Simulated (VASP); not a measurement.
Here is the system:

```
HfO2
1.0
    5.04935     0.00000     0.00000
    0.00000     5.10531     0.00000
   -0.86846     0.00000     5.15717
Hf O
4 8
Direct
  0.27614   0.45806   0.70791
  0.72386   0.54194   0.29209
  0.72386   0.95806   0.79209
  0.27614   0.04194   0.20791
  0.44800   0.74253   0.97858
  0.55200   0.25747   0.02142
  0.55200   0.24253   0.52142
  0.44800   0.75747   0.47858
  0.06836   0.33076   0.34625
  0.93164   0.66924   0.65375
  0.93164   0.83076   0.15375
  0.06836   0.16924   0.84625
```

Method: LDA (Ceperley-Alder, Perdew-Zunger), VASP's LDA PAW potentials (set 64) (plane waves; VASP). Numerical set-up: 400 eV cut-off, 3×3×3 Γ-centred mesh, Fermi-Dirac smearing of 0.020 eV, potentials Hf_pv O.

At this cut-off the stress carries a Pulay error, which pulls relaxed volumes low. Energy and stress use the plane-wave basis of the starting cell.

**Question.** The ions, cell shape and volume are relaxed. Which structure does the run end with?

**Answer.** 
```
HfO2
1.0
    4.98259     0.00000     0.01979
    0.00000     5.11190     0.00000
   -0.83672     0.00000     5.05686
Hf O
4 8
Direct
  0.27840   0.45826   0.70844
  0.72160   0.54174   0.29156
  0.72160   0.95826   0.79156
  0.27840   0.04174   0.20844
  0.44376   0.74004   0.98476
  0.55624   0.25996   0.01524
  0.55624   0.24004   0.51524
  0.44376   0.75996   0.48476
  0.08035   0.35485   0.32567
  0.91965   0.64515   0.67433
  0.91965   0.85485   0.17433
  0.08035   0.14515   0.82567
```
Space group P2_1/c (14), at a tolerance of 0.03 Å.

**Question.** How do energy and volume change from the first to the last step?

**Answer.** The energy (σ→0) changes by -7.5 meV/atom and the volume by -3.1 %, in 34 ionic steps.

The starting structure is monoclinic HfO2 (baddeleyite type) from a computed database, with its cell scaled, so the changes in energy and volume depend on that start. This run relaxes it. Symmetry was kept, so distortions that lower it aren't found. The k-mesh is coarse (spacing up to 0.43 per Å, 2π included), so the numbers may not be converged in it. The run is one of a series of settings (EDIFFG = -0.01, IBRION = 2, ISIF = 3, NSW = 50 against the base run), some of them coarse on purpose.
